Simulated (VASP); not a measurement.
Given:

```yaml
crystal:
  lattice:
    - [1.46242, -2.53299, 0.00000]
    - [1.46242, 2.53299, 0.00000]
    - [0.00000, 0.00000, 2.84838]
  atoms:
    - { symbol: W, position: [0.02564, 0.02564, 0.00000] }
    - { symbol: C, position: [0.33333, 0.66667, 0.50000] }
```

These are PBE GGA, VASP's PBE PAW potentials (set 64) (plane waves; VASP) values and carry that method's errors. Settings: 600 eV cut-off, 14×14×12 Γ-centred mesh, first-order Methfessel-Paxton smearing of 0.10 eV, potentials W_sv C.

Q: Which forces act on the atoms, in eV/Å?

A: 
```
atom      Fx      Fy     Fz
----  ------  ------  -----
W1    -1.115  -0.062  0.000
C2     1.115   0.062  0.000
```

Q: Give the stress tensor in GPa (positive for a compressed cell).

A: 
```
0.35  2.83  0.00
2.83  0.45  0.00
0.00  0.00  1.81
```
The pressure is its mean diagonal, 0.87 GPa.

The compound is WC in the wc structure. This cell was strained or had an atom moved on purpose.
